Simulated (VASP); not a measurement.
```
CuCl
1.0
    5.29257     0.00000     0.00000
    0.00000     3.74241     0.00000
    0.00000     0.00000    25.90163
Cu Cl
6 6
Cartesian
  4.71676   0.00000  16.82297
  3.03743   1.87121  15.88191
  5.28772   0.00000  14.06293
  2.64144   1.87121  11.83870
  0.39115   0.00000  10.01972
  2.07047   1.87121   9.07866
  1.44074   0.00000  15.80943
  4.09466   1.87121  17.88656
  1.26982   0.00000  12.08848
  3.91610   1.87121  13.81315
  1.44837   0.00000   8.01507
  4.08702   1.87121  10.09220
```

Computed with PBEsol GGA, VASP's PBE PAW potentials (set 64) (plane waves; VASP 6.6.1). Run with PREC = Normal, EDIFF = 1E-5, 400 eV cut-off, 4×5×1 Γ-centred mesh, Gaussian smearing of 0.050 eV, potentials Cu Cl.

Problem. The ions are relaxed. What does this cell relax into?

Solution. 
```
CuCl
1.0
    5.29257     0.00000     0.00000
    0.00000     3.74241     0.00000
    0.00000     0.00000    25.90163
Cu Cl
6 6
Cartesian
  4.79876   0.00000  16.89732
  3.30979   1.87121  15.78359
  5.01827   0.00000  14.38776
  2.37199   1.87121  11.51387
  0.66350   0.00000  10.11804
  2.15248   1.87121   9.00431
  1.48655   0.00000  15.80491
  3.98750   1.87121  17.88671
  1.24625   0.00000  12.24908
  3.89254   1.87121  13.65255
  1.34122   0.00000   8.01492
  4.13283   1.87121  10.09672
```

Problem. How much energy does the relaxation gain?

Solution. The energy (σ→0) changes by -17.2 meV/atom, in 28 ionic steps.

The cell is a thin slab with vacuum, built from CuCl (zinc blende): (110) face. Its starting surface is already buckled, with Cl above Cu, so the gain is counted from that partly relaxed slab and not from an ideal cut of the bulk.
